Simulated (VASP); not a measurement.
# HoSi3 (Pm-3m) in VASP: single point with PBEsol

Aim: the single point of HoSi3 with PBEsol.

Program: VASP 6.6.1. These are calculated values, not measurements. Logs are shortened: lines on timing, memory, paths and dates and some standing lists are left out, and cuts for length are marked.

## (1) The cell of the first run

It takes space group Pm-3m (No. 221, cubic). The conventional cell has a = 4.022 Å, b = 4.022 Å, c = 4.022 Å, α = 90.00°, β = 90.00°, γ = 90.00°. Ho (site symmetry m-3m) has 12 Si at 2.84 Å within 3.7 Å. Si (site symmetry 4/mmm) has 4 Ho at 2.84 Å and 8 Si at 2.84 Å within 3.7 Å.

## (2) Single point, PBEsol, collinear spin, ferromagnetic start

File POSCAR:

```
HoSi3
1.0
    4.0216931862      0.0000000000      0.0000000000
    0.0000000000      4.0216931862      0.0000000000
    0.0000000000      0.0000000000      4.0216931862
Ho Si
1 3
Direct
    0.0000000000      0.0000000000      0.0000000000
    0.0000000000      0.5000000000      0.5000000000
    0.5000000000      0.5000000000      0.0000000000
    0.5000000000      0.0000000000      0.5000000000
```

File INCAR.step1:

```
SYSTEM = HoSi3
PREC = Accurate
ENCUT = 520
EDIFF = 1E-7
ISMEAR = 0
SIGMA = 0.05
LREAL = .False.
LASPH = .True.
NELM = 150
ALGO = Normal
ISIF = 2
LWAVE = .False.
LCHARG = .True.
ISPIN = 2
MAGMOM = 3.88 0 0 0
LMAXMIX = 6
GGA = PS
NBANDS = 28
```

File KPOINTS.step1:

```
regular mesh
0
Gamma
  8 8 8
  0 0 0
```

File INCAR.step2:

```
SYSTEM = HoSi3
PREC = Accurate
ENCUT = 520
EDIFF = 1E-7
ISMEAR = -5
SIGMA = 0.05
LREAL = .False.
LASPH = .True.
NELM = 150
ALGO = Normal
ISIF = 2
LWAVE = .False.
LCHARG = .False.
ISPIN = 2
MAGMOM = 3.88 0 0 0
LORBIT = 10
LMAXMIX = 6
GGA = PS
NEDOS = 2001
ICHARG = 11
```

File KPOINTS.step2:

```
regular mesh
0
Gamma
  12 12 12
  0 0 0
```

Potentials or basis: VASP PAW PBE potentials, release 64 (Ho, Si).

Launch:

```bash
$ cat potpaw_PBE.64/Ho/POTCAR potpaw_PBE.64/Si/POTCAR > POTCAR
$ cp INCAR.step1 INCAR
$ cp KPOINTS.step1 KPOINTS
$ mpirun -np 1 vasp_std > vasp.out
$ cp INCAR.step2 INCAR
$ cp KPOINTS.step2 KPOINTS
$ mpirun -np 1 vasp_std > vasp.out
```

OUTCAR:

```text
SYSTEM = HoSi3
   PREC = Accurate
   ENCUT = 520
   EDIFF = 1E-7
   ISMEAR = -5
   LREAL = .False.
   LASPH = .True.
   NELM = 150
   ISIF = 2
   ISPIN = 2
   LORBIT = 10
   GGA = PS
   ICHARG = 11

 ion  position               nearest neighbor table
   1  0.000  0.000  0.000-   2 2.84   3 2.84   4 2.84   2 2.84   4 2.84   2 2.84   3 2.84   2 2.84
                             3 2.84   4 2.84   4 2.84   3 2.84
   2  0.000  0.500  0.500-   1 2.84   3 2.84   4 2.84   1 2.84   3 2.84   1 2.84   4 2.84   1 2.84
                             3 2.84   4 2.84   3 2.84   4 2.84
   3  0.500  0.500  0.000-   1 2.84   2 2.84   4 2.84   2 2.84   4 2.84   1 2.84   4 2.84   4 2.84
                             1 2.84   2 2.84   2 2.84   1 2.84
   4  0.500  0.000  0.500-   1 2.84   2 2.84   3 2.84   1 2.84   3 2.84   2 2.84   3 2.84   3 2.84
                             1 2.84   2 2.84   1 2.84   2 2.84

  LATTYP: Found a simple cubic cell.
 ALAT       =     4.0216931862

  Lattice vectors:

 A1 = (   4.0216931862,   0.0000000000,   0.0000000000)
 A2 = (   0.0000000000,   4.0216931862,   0.0000000000)
 A3 = (   0.0000000000,   0.0000000000,   4.0216931862)

Analysis of symmetry for initial positions (statically):
=====================================================================
 Subroutine PRICEL returns:
 Original cell was already a primitive cell.

 Routine SETGRP: Setting up the symmetry group for a
 simple cubic supercell.

 Subroutine GETGRP returns: Found 48 space group operations
 (whereof 48 operations were pure point group operations)
 out of a pool of 48 trial point group operations.

The static configuration has the point symmetry O_h .

Analysis of symmetry for dynamics (positions and initial velocities):
=====================================================================
 Subroutine PRICEL returns:
 Original cell was already a primitive cell.

 Routine SETGRP: Setting up the symmetry group for a
 simple cubic supercell.

 Subroutine GETGRP returns: Found 48 space group operations
 (whereof 48 operations were pure point group operations)
 out of a pool of 48 trial point group operations.

The dynamic configuration has the point symmetry O_h .

Analysis of structural, dynamic, and magnetic symmetry:
=====================================================================
 Subroutine PRICEL returns:
 Original cell was already a primitive cell.

 Routine SETGRP: Setting up the symmetry group for a
 simple cubic supercell.

 Subroutine GETGRP returns: Found 48 space group operations
 (whereof 48 operations were pure point group operations)
 out of a pool of 48 trial point group operations.

The overall configuration has the point symmetry O_h .

 Subroutine INISYM returns: Found 48 space group operations
[... 131 lines left out ...]
   IVDW    =     0    specifies the selected vdW correction
   LEPSILON=     F    determine dielectric tensor
   LRPA    =     F    only Hartree local field effects (RPA)
 spin polarized calculation
 Fermi weights with tetrahedron method with Bloechl corrections
  energy-cutoff  :      520.00
  volume of cell :       65.05
 maximum number of plane-waves:      1777
 NGX is ok and might be reduce to    30

 number of electron      33.0000008 magnetization       3.4362663

 Free energy of the ion-electron system (eV)
  ---------------------------------------------------
  ext. energy  EPLUGINS =         0.00000000
  ---------------------------------------------------
  free energy    TOTEN  =       -25.41177247 eV

  energy without entropy =      -25.41177247  energy(sigma->0) =      -25.41177247

 E-fermi :   7.9449     XC(G=0): -11.5573

 val. band max:        8.0024172151   @ k =   0.3333   0.0000   0.0000
 cond. band min:       7.7518121061   @ k =   0.5000   0.2500   0.0000
 fundamental gap:     -0.2506051091
 Fermi energy:         7.9448643962

 spin component 1

 k-point     1 :       0.0000    0.0000    0.0000
  band No.  band energies     occupation
      1     -39.8347      1.00000
      2     -14.8675      1.00000
      3     -14.8675      1.00000
      4     -14.8675      1.00000
      5      -4.5111      1.00000
      6       2.5878      1.00000
[... 589 lines left out ...]
     21       9.4135      0.00000
     22      10.7094      0.00000

 [... further k-points ...]

 spin component 2

 k-point     1 :       0.0000    0.0000    0.0000
  band No.  band energies     occupation
      1     -38.2907      1.00000
      2     -13.8129      1.00000
      3     -13.8129      1.00000
      4     -13.8129      1.00000
      5      -4.5169      1.00000
      6       2.5758      1.00000
[... 589 lines left out ...]
     21       9.6277      0.00000
     22      10.8535      0.00000

 [... further k-points ...]
[... 5 lines left out ...]
  --------------------------------------------------------------------------------------
  -------------------------------------------------------------------------------------
  Total        0.3130836      0.3130836      0.3130836     -0.0000000     -0.0000000     -0.0000000
  in kB        7.7115921      7.7115921      7.7115921     -0.0000000     -0.0000000     -0.0000000
  external PRESSURE =       7.7115921 kB  Pullay stress =       0.0000000 kB

 VOLUME and BASIS-vectors are now :
 -----------------------------------------------------------------------------
  energy-cutoff  :      520.00
  volume of cell :       65.05
      direct lattice vectors                 reciprocal lattice vectors
     4.021693186  0.000000000  0.000000000     0.248651489  0.000000000  0.000000000
     0.000000000  4.021693186  0.000000000     0.000000000  0.248651489  0.000000000
     0.000000000  0.000000000  4.021693186     0.000000000  0.000000000  0.248651489

 POSITION                                       TOTAL-FORCE (eV/Angst)
 -----------------------------------------------------------------------------------
      0.00000      0.00000      0.00000         0.000000      0.000000      0.000000
      0.00000      2.01085      2.01085         0.000000      0.000000      0.000000
      2.01085      2.01085      0.00000         0.000000      0.000000      0.000000
      2.01085      0.00000      2.01085         0.000000      0.000000      0.000000
 -----------------------------------------------------------------------------------
    total drift:                               -0.000000     -0.000000      0.000000

  FREE ENERGIE OF THE ION-ELECTRON SYSTEM (eV)
  ---------------------------------------------------
  free  energy   TOTEN  =       -25.4117724739 eV

  energy  without entropy=      -25.4117724739  energy(sigma->0) =      -25.41177247

 total charge

# of ion       s       p       d       f       tot
--------------------------------------------------
    1        2.066   5.747   0.703  10.260  18.776
    2        0.812   0.774   0.000   0.000   1.586
    3        0.812   0.774   0.000   0.000   1.586
    4        0.812   0.774   0.000   0.000   1.586
--------------------------------------------------
tot          4.503   8.069   0.703  10.260  23.534

 magnetization (x)

# of ion       s       p       d       f       tot
--------------------------------------------------
    1        0.002  -0.026   0.016   3.467   3.459
    2        0.002  -0.015   0.000   0.000  -0.013
    3        0.002  -0.015   0.000   0.000  -0.013
    4        0.002  -0.015   0.000   0.000  -0.013
--------------------------------------------------
tot          0.007  -0.072   0.016   3.467   3.419
```

Run time: 8.5 min. Hardware: 1 thread of AMD EPYC 7R13 (Zen 3), shared host; peak memory 0.3 GiB.

Results:

| Property | Result |
| --- | --- |
| Net moment | 3.44 μB per cell |
| Site moments | Ho +3.46; Si -0.01 μB |
| Valence electrons inside the program's atomic spheres | Ho 18.78; Si 1.59 |

Levels at points of the mesh, in eV from the Fermi level:
Spin up:
```tsv
k point	band 16	band 17	band 18	band 19	band 20	band 21
(0.00, 0.00, 0.00)	-2.61	-2.61	1.08	1.61	1.61	1.61
(0.50, 0.00, 0.00)	-2.57	-1.97	-0.06	-0.06	0.51	1.54
(0.50, 0.50, 0.00)	-2.08	-2.08	-0.63	-0.53	1.50	1.50
(0.50, 0.50, 0.50)	-2.50	-2.50	-2.50	1.42	4.53	4.53
```
Spin down:
```csv
k point,band 12,band 13,band 14,band 15,band 16,band 17,band 18,band 19
"(0.00, 0.00, 0.00)",-0.76,-0.76,0.28,0.28,0.28,0.44,1.13,1.78
"(0.50, 0.00, 0.00)",-1.00,-0.31,-0.15,-0.15,-0.15,0.37,0.68,0.68
"(0.50, 0.50, 0.00)",-0.69,-0.69,-0.53,-0.46,-0.03,-0.03,0.16,0.80
"(0.50, 0.50, 0.50)",-0.50,-0.50,-0.50,0.12,0.12,0.12,0.52,1.58
```

Caveat: the magnetic or orbital state may not be the lowest; the PAW data sets were made with another functional, which shifts forces and pressure a little; spin-orbit coupling is left out, which moves the levels of the heavy elements; semilocal functionals describe open f shells poorly, which spoils levels, moments and volumes. The state reached can hang on the start; a lower one may exist.
